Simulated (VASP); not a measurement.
# KAs4BrO6 (P1) in VASP: a series of runs

One crystal, KAs4BrO6, is run at these levels: PBEsol; tasks: single point.

Everything below comes from runs of VASP 6.6.1. Logs are shortened: lines on timing, memory, paths and dates and some standing lists are left out, and cuts for length are marked.

**1. The structure**

The typed cell holds 12 atoms: a = 5.342 Å, b = 5.255 Å, c = 9.167 Å, α = 91.71°, β = 90.05°, γ = 60.92°.

The cell was built by a generator and needn't be a form met in nature.

**2. Single point, PBEsol**

File INCAR:

```
SYSTEM = KAs4BrO6
PREC = Accurate
ENCUT = 520
EDIFF = 1E-6
ISMEAR = -1
SIGMA = 0.05
LREAL = .FALSE.
LASPH = .TRUE.
NELM = 100
ALGO = Fast
ISIF = 2
LWAVE = .FALSE.
LCHARG = .FALSE.
GGA = PS
NBANDS = 48
```

File KPOINTS:

```
Automatic mesh
0
G
  3 3 2
  0 0 0
```

File POSCAR:

```
KAs4BrO6
1.0
    2.7293371300      4.5917471700     -0.0029719600
   -2.6426540400      4.5416999800     -0.0792055900
    0.1300043700     -0.0809093500      9.1653941600
As Br O K
4 1 6 1
Direct
    0.3197828194      0.3246465658      0.2027350021
    0.6709228467      0.6572182655      0.2050228592
    0.3399445365      0.3101516712      0.8004909467
    0.6506560252      0.6725949707      0.7916208380
    0.0320701282      0.9799201795      0.9931037671
    0.5226075216      0.5214012193      0.3172503014
    0.4773438216     -0.0049703912      0.3068262985
   -0.0273865541      0.5054931005      0.3264007456
    0.9965464981      0.4655941166      0.6964751588
    0.4873878706      1.0171871911      0.6671777888
    0.4711226663      0.4898811720      0.6852913661
    0.9887518764     -0.0247871381      0.4997059779
```

Potentials or basis: VASP PAW PBE potentials, release 64 (As, Br, O, K_sv).

Run with:

```console
$ cat potpaw_PBE.64/As/POTCAR potpaw_PBE.64/Br/POTCAR potpaw_PBE.64/O/POTCAR potpaw_PBE.64/K_sv/POTCAR > POTCAR
$ mpirun -np 1 vasp_std > vasp.out
```

OUTCAR:

```text
SYSTEM = KAs4BrO6
   PREC = Accurate
   ENCUT = 520
   EDIFF = 1E-6
   ISMEAR = -1
   LREAL = .FALSE.
   LASPH = .TRUE.
   NELM = 100
   ISIF = 2
   GGA = PS

 ion  position               nearest neighbor table
   1  0.320  0.325  0.203-   7 1.82   8 1.96   6 2.09
   2  0.671  0.657  0.205-   6 1.67   7 1.79   8 1.81
   3  0.340  0.310  0.800-  10 1.79  11 1.79   9 1.88
   4  0.651  0.673  0.792-   9 1.83  11 1.91  10 1.98
   5  0.032  0.980  0.993-
   6  0.523  0.521  0.317-   2 1.67   1 2.09
   7  0.477  0.995  0.307-   2 1.79   1 1.82
   8  0.973  0.505  0.326-   2 1.81   1 1.96
   9  0.997  0.466  0.696-   4 1.83   3 1.88
  10  0.487  0.017  0.667-   3 1.79   4 1.98
  11  0.471  0.490  0.685-   3 1.79   4 1.91
  12  0.989  0.975  0.500-

  LATTYP: Found a triclinic cell.
 ALAT       =     5.2551815010
 B/A-ratio  =     1.0164576443
 C/A-ratio  =     1.7443114379
 COS(alpha) =     0.0008971389
 COS(beta)  =     0.0298297178
 COS(gamma) =     0.4859700298

  Lattice vectors:

 A1 = (  -2.6426540400,   4.5416999800,  -0.0792055900)
 A2 = (   2.7293371300,   4.5917471700,  -0.0029719600)
 A3 = (  -0.1300043700,   0.0809093500,  -9.1653941600)

Analysis of symmetry for initial positions (statically):
=====================================================================
 Subroutine PRICEL returns:
 Original cell was already a primitive cell.

 Routine SETGRP: Setting up the symmetry group for a
 triclinic supercell.

 Subroutine GETGRP returns: Found  1 space group operations
 (whereof  1 operations were pure point group operations)
 out of a pool of  2 trial point group operations.

The static configuration has the point symmetry C_1 .

Analysis of symmetry for dynamics (positions and initial velocities):
=====================================================================
 Subroutine PRICEL returns:
 Original cell was already a primitive cell.

 Routine SETGRP: Setting up the symmetry group for a
 triclinic supercell.

 Subroutine GETGRP returns: Found  1 space group operations
 (whereof  1 operations were pure point group operations)
 out of a pool of  2 trial point group operations.

The dynamic configuration has the point symmetry C_1 .

 Subroutine INISYM returns: Found  1 space group operations
 (whereof  1 operations are pure point group operations),
 and found     1 'primitive' translations

----------------------------------------------------------------------------------------

                                     Primitive cell

  volume of cell :     224.7656

  direct lattice vectors                    reciprocal lattice vectors
     2.729337130  4.591747170 -0.002971960     0.185170985  0.107715202 -0.001675637
    -2.642654040  4.541699980 -0.079205590    -0.187239230  0.111297460  0.003638351
     0.130004370 -0.080909350  9.165394160    -0.001558042  0.000996739  0.109136954

  length of vectors
     5.341669409  5.255181501  9.166673201     0.214228071  0.217850617  0.109152625

  position of ions in fractional coordinates (direct lattice)
     0.319782819  0.324646566  0.202735002
     0.670922847  0.657218265  0.205022859
     0.339944536  0.310151671  0.800490947
     0.650656025  0.672594971  0.791620838
     0.032070128  0.979920179  0.993103767
     0.522607522  0.521401219  0.317250301
     0.477343822  0.995029609  0.306826298
     0.972613446  0.505493100  0.326400746
     0.996546498  0.465594117  0.696475159
     0.487387871  0.017187191  0.667177789
     0.471122666  0.489881172  0.685291366
     0.988751876  0.975212862  0.499705978

  ion indices of the primitive-cell ions
   primitive index   ion index
                 1           1
                 2           2
                 3           3
                 4           4
                 5           5
                 6           6
                 7           7
                 8           8
                 9           9
                10          10
                11          11
                12          12

----------------------------------------------------------------------------------------

 KPOINTS: Automatic mesh

Automatic generation of k-mesh.
 Grid dimensions read from file:
 generate k-points for:    3    3    2

 Generating k-lattice:

  Cartesian coordinates                     Fractional coordinates (reciprocal lattice)
     0.061723662  0.035905067 -0.000558546     0.333333333  0.000000000  0.000000000
    -0.062413077  0.037099153  0.001212784     0.000000000  0.333333333  0.000000000
    -0.000779021  0.000498370  0.054568477     0.000000000  0.000000000  0.500000000

  Length of vectors
     0.071409357  0.072616872  0.054576313

  Shift w.r.t. Gamma in fractional coordinates (k-lattice)
     0.000000000  0.000000000  0.000000000

 Subroutine IBZKPT returns following result:
 ===========================================

 Found     10 irreducible k-points:

 Following reciprocal coordinates:
            Coordinates               Weight
[... 103 lines left out ...]
      6     -16.7358      2.00000
[... 40 lines left out ...]
     47       7.8405      0.00000
     48       8.5093      0.00000

 k-point     3 :       0.0000    0.3333   -0.0000
  band No.  band energies     occupation
      1     -26.9325      2.00000
      2     -19.0745      2.00000
      3     -18.6943      2.00000
      4     -17.7747      2.00000
      5     -17.2645      2.00000
      6     -16.7731      2.00000
[... 40 lines left out ...]
     47       7.9110      0.00000
     48       9.2069      0.00000

 k-point     4 :       0.3333    0.3333   -0.0000
  band No.  band energies     occupation
      1     -26.9324      2.00000
      2     -19.1627      2.00000
      3     -18.6530      2.00000
      4     -17.4374      2.00000
      5     -17.4009      2.00000
      6     -16.8633      2.00000
[... 40 lines left out ...]
     47       7.8910      0.00000
     48       9.2340      0.00000

 k-point     5 :      -0.3333    0.3333   -0.0000
  band No.  band energies     occupation
      1     -26.9321      2.00000
      2     -18.9407      2.00000
      3     -18.3793      2.00000
      4     -17.8879      2.00000
      5     -17.7658      2.00000
      6     -16.7439      2.00000
[... 40 lines left out ...]
     47       8.1529      0.00000
     48       8.7303      0.00000

 k-point     6 :      -0.0000    0.0000    0.5000
  band No.  band energies     occupation
      1     -26.9333      2.00000
      2     -19.3862      2.00000
      3     -18.9928      2.00000
      4     -17.1552      2.00000
      5     -16.7894      2.00000
      6     -16.6578      2.00000
[... 40 lines left out ...]
     47       7.4279      0.00000
     48       7.6040      0.00000

 k-point     7 :       0.3333    0.0000    0.5000
  band No.  band energies     occupation
      1     -26.9326      2.00000
      2     -19.1585      2.00000
      3     -18.6960      2.00000
      4     -17.5441      2.00000
      5     -17.3596      2.00000
      6     -16.7357      2.00000
[... 40 lines left out ...]
     47       8.1804      0.00000
     48       8.4737      0.00000

 k-point     8 :       0.0000    0.3333    0.5000
  band No.  band energies     occupation
      1     -26.9325      2.00000
      2     -19.0743      2.00000
      3     -18.6945      2.00000
      4     -17.7747      2.00000
      5     -17.2646      2.00000
      6     -16.7730      2.00000
[... 40 lines left out ...]
     47       8.3314      0.00000
     48       8.5036      0.00000

 k-point     9 :       0.3333    0.3333    0.5000
  band No.  band energies     occupation
      1     -26.9324      2.00000
      2     -19.1626      2.00000
      3     -18.6532      2.00000
      4     -17.4366      2.00000
      5     -17.4018      2.00000
      6     -16.8632      2.00000
[... 40 lines left out ...]
     47       8.3601      0.00000
     48       8.5075      0.00000

 k-point    10 :      -0.3333    0.3333    0.5000
  band No.  band energies     occupation
      1     -26.9321      2.00000
      2     -18.9406      2.00000
      3     -18.3791      2.00000
      4     -17.8881      2.00000
      5     -17.7660      2.00000
      6     -16.7431      2.00000
[... 40 lines left out ...]
     47       8.7081      0.00000
     48       9.0080      0.00000

------------------------ aborting loop because EDIFF is reached ----------------------------------------

  FORCE on cell =-STRESS in cart. coord.  units (eV):
  Direction    XX          YY          ZZ          XY          YZ          ZX
  --------------------------------------------------------------------------------------
  -------------------------------------------------------------------------------------
  Total       -2.8589947      0.8710867     -3.8677441     -2.1356070     -3.0384127     -1.2487894
  in kB      -20.3795293      6.2092931    -27.5701117    -15.2230658    -21.6584590     -8.9016398
  external PRESSURE =     -13.9134493 kB  Pullay stress =       0.0000000 kB

 VOLUME and BASIS-vectors are now :
 -----------------------------------------------------------------------------
  energy-cutoff  :      520.00
  volume of cell :      224.77
      direct lattice vectors                 reciprocal lattice vectors
     2.729337130  4.591747170 -0.002971960     0.185170985  0.107715202 -0.001675637
    -2.642654040  4.541699980 -0.079205590    -0.187239230  0.111297460  0.003638351
     0.130004370 -0.080909350  9.165394160    -0.001558042  0.000996739  0.109136954

 POSITION                                       TOTAL-FORCE (eV/Angst)
 -----------------------------------------------------------------------------------
      0.04122      2.92641      1.83148        -0.762293      0.528532      2.241098
      0.12103      6.04901      1.82507         0.585733      1.583490     -2.114540
      0.21227      2.90479      7.31124        -0.992391     -0.344007     -0.695049
      0.10134      5.97832      7.20031        -0.112454     -0.258254     -1.532371
     -2.37295      4.51741      9.02448        -0.134297     -0.054022      0.112028
      0.08973      4.74206      2.86487        -0.129366     -5.591758      0.761343
     -1.28680      6.68614      2.73195        -1.749302      1.498248      0.031541
      1.36118      6.73538      2.94866         2.106395      1.862482     -1.178028
      1.58005      6.63413      6.34363        -0.714135     -0.188309      0.548764
      1.37156      2.26204      6.11214         2.106787     -1.280389      1.173644
      0.08036      4.33272      6.24076        -0.187057      2.140718      0.599215
      0.18645      8.92879      4.49982        -0.017620      0.103268      0.052356
 -----------------------------------------------------------------------------------
    total drift:                                0.000634     -0.000001      0.000125

  FREE ENERGIE OF THE ION-ELECTRON SYSTEM (eV)
  ---------------------------------------------------
  free  energy   TOTEN  =       -69.1838422851 eV

  energy  without entropy=      -69.1838422851  energy(sigma->0) =      -69.18384229
```

It took 2.9 min on 1 thread of Intel Xeon Platinum 8259CL at 2.50GHz (Skylake/Cascade Lake), shared host; peak memory 0.38 GiB.

Results:

| Item | Value |
| --- | --- |
| Free energy | -69.1838 eV |
| Pressure | -1.4 GPa |
| Largest force | 5.645 eV/Å |
| Band gap on the k mesh | 2.81 eV, indirect (least direct gap 2.84 eV) |

Forces on the atoms (eV/Å):
```
As  -0.762  0.529  2.241
As   0.586  1.583 -2.115
As  -0.992 -0.344 -0.695
As  -0.112 -0.258 -1.532
Br  -0.134 -0.054  0.112
O   -0.129 -5.592  0.761
O   -1.749  1.498  0.032
O    2.106  1.862 -1.178
O   -0.714 -0.188  0.549
O    2.107 -1.280  1.174
O   -0.187  2.141  0.599
K   -0.018  0.103  0.052
```

Caveat: the k mesh is coarse (spacing up to 0.46 Å⁻¹), so the values aren't converged; the PAW data sets were made with another functional, which shifts forces and pressure a little; an odd mesh through Γ misses points on the zone boundary, where band edges often lie.

**3. Single point, PBEsol**

File INCAR:

```
PREC = Accurate
ENCUT = 520
EDIFF = 1E-6
ISMEAR = -1
SIGMA = 0.05
LREAL = F
LASPH = T
NELM = 100
ALGO = Fast
ISIF = 2
LWAVE = F
LCHARG = F
GGA = PS
NBANDS = 48
```

File KPOINTS:

```
regular mesh
0
Gamma
  3 3 2
```

File POSCAR:

```
KAs4BrO6
1.0
    2.7293371300      4.5917471700     -0.0029719600
   -2.6426540400      4.5416999800     -0.0792055900
    0.1300043700     -0.0809093500      9.1653941600
As Br O K
4 1 6 1
Direct
    0.3107717507      0.3337483524      0.2068511515
    0.6633779458      0.6659049066      0.2032411145
    0.3361847294      0.3254905590      0.7868156757
    0.6563015323      0.6677973767      0.7958293620
    0.0402287784      0.9821763865      0.9976702866
    0.4924738203      0.4908781028      0.3213885678
    0.4773647743      0.0156943222      0.3007842040
    0.0244500095      0.4932415110      0.3283455241
    0.9878578992      0.4651622708      0.6996742545
    0.4907357586      0.9915962299      0.6652273001
    0.5137760563      0.4892636058      0.7054099607
    0.9793725983     -0.0391706104      0.4949266824
```

Potentials or basis: VASP PAW PBE potentials, release 64 (As, Br, O, K_sv).

Run with:

```console
$ cat potpaw_PBE.64/As/POTCAR potpaw_PBE.64/Br/POTCAR potpaw_PBE.64/O/POTCAR potpaw_PBE.64/K_sv/POTCAR > POTCAR
$ mpirun -np 1 vasp_std > vasp.out
```

Wall time 2.8 min (1 thread of Intel Xeon Platinum 8259CL at 2.50GHz (Skylake/Cascade Lake), shared host); peak memory 0.38 GiB.

Results (log left out):

```yaml
Free_energy: -69.1900 eV
Pressure: 1.5 GPa
Largest_force: 4.260 eV/Å
Band_gap_on_the_k_mesh: 2.65 eV, indirect (least direct gap 2.74 eV)
```

Forces in eV/Å, atoms in the order of the input:
```
As  -0.638  2.173 -1.968
As   0.899 -1.090  1.866
As   0.746 -2.666  1.708
As  -1.373  3.585  1.848
Br  -0.062 -0.136  0.136
O    0.059  1.920 -1.373
O    2.705 -1.327  1.297
O   -2.992 -1.751 -0.136
O    0.583  0.917 -1.102
O    0.255  0.246  1.125
O   -0.098 -2.056 -3.419
K   -0.084  0.185  0.019
```

Stress tensor (GPa, compression positive):
```
 0.17 -0.57 -1.40
-0.57  3.71 -0.16
-1.40 -0.16  0.59
```

Levels at points of the mesh, in eV from the valence-band top:
```
           k point  band 32  band 33  band 34  band 35  band 36  band 37  band 38  band 39  band 40  band 41
(0.00, 0.00, 0.00)    -1.12    -0.99    -0.96    -0.78    -0.09     2.65     3.24     3.31     3.90     4.50
(0.00, 0.00, 0.50)    -1.12    -0.97    -0.94    -0.78    -0.36     2.79     3.31     3.42     3.88     4.31
```

Caveat: the k mesh is coarse (spacing up to 0.46 Å⁻¹), so the values aren't converged; the PAW data sets were made with another functional, which shifts forces and pressure a little; an odd mesh through Γ misses points on the zone boundary, where band edges often lie. As with any semilocal functional, this PBEsol gap is likely too small.

**4. Single point, PBEsol**

File INCAR:

```
PREC     = Accurate       # precision mode
ENCUT    = 520            # plane-wave cutoff, eV
EDIFF    = 1E-6           # SCF threshold, eV
ISMEAR   = -1             # smearing method
SIGMA    = 0.05           # smearing width, eV
LREAL    = F              # projectors in reciprocal space
LASPH    = T              # aspherical terms in the spheres
NELM     = 100            # most SCF steps
ALGO     = Fast           # electronic algorithm
ISIF     = 2              # what is computed and relaxed
LWAVE    = F              # write WAVECAR
LCHARG   = F              # write CHGCAR
GGA      = PS             # functional
NBANDS   = 48             # bands
```

KPOINTS is that of step 3.

File POSCAR:

```
KAs4BrO6
1.0
    2.7293371300      4.5917471700     -0.0029719600
   -2.6426540400      4.5416999800     -0.0792055900
    0.1300043700     -0.0809093500      9.1653941600
As Br O K
4 1 6 1
Direct
    0.2992394589      0.3584909039      0.2081473833
    0.6667549701      0.6589732259      0.2098018807
    0.3230802761      0.3304634565      0.7817244528
    0.6691697618      0.6831640851      0.8048225784
    0.0431827688      0.9881832823      1.0018910062
    0.4895727822      0.5071714919      0.3034407205
    0.5103745878     -0.0198089034      0.3127941676
   -0.0291174541      0.5285544097      0.3183261818
    0.9912493557      0.4861210524      0.6855622735
    0.5207660655      0.9600254774      0.6821312833
    0.5111090531      0.4589740949      0.6715068880
    0.9601719360     -0.0417871502      0.4888689715
```

Run with:

```console
$ cat potpaw_PBE.64/As/POTCAR potpaw_PBE.64/Br/POTCAR potpaw_PBE.64/O/POTCAR potpaw_PBE.64/K_sv/POTCAR > POTCAR
$ mpirun -np 1 vasp_std > vasp.out
```

It took 2.9 min on 1 thread of Intel Xeon Platinum 8259CL at 2.50GHz (Skylake/Cascade Lake), shared host; peak memory 0.38 GiB.

The run converged. Its results:

```
Free energy            : -69.3104 eV
Pressure               : 1.3 GPa
Largest force          : 3.661 eV/Å
Band gap on the k mesh : 2.67 eV, indirect (least direct gap 2.76 eV)
```

Forces in eV/Å, atoms in the order of the input:
```
As   1.678 -1.126 -0.542
As  -0.702  0.283 -3.582
As   0.744  0.781  0.357
As   1.409 -2.127 -1.245
Br   0.028 -0.286 -0.035
O   -0.059 -1.531  1.850
O   -3.050  1.378  0.367
O    2.204  0.932  1.412
O   -0.112  0.020 -0.010
O   -1.575  0.578 -0.336
O   -0.429  0.863  1.440
K   -0.136  0.234  0.325
```

Stress tensor (GPa, compression positive):
```
 1.03 -0.04  0.89
-0.04  1.76 -0.47
 0.89 -0.47  0.99
```

Levels at points of the mesh, in eV from the valence-band top:
```tsv
k point	band 33	band 34	band 35	band 36	band 37	band 38	band 39	band 40
(0.00, 0.00, 0.00)	-1.03	-0.98	-0.54	-0.09	2.67	3.03	3.38	3.96
(0.00, 0.00, 0.50)	-1.03	-0.93	-0.54	-0.37	2.79	3.10	3.53	3.96
```

Caveat: the k mesh is coarse (spacing up to 0.46 Å⁻¹), so the values aren't converged; the PAW data sets were made with another functional, which shifts forces and pressure a little; an odd mesh through Γ misses points on the zone boundary, where band edges often lie.
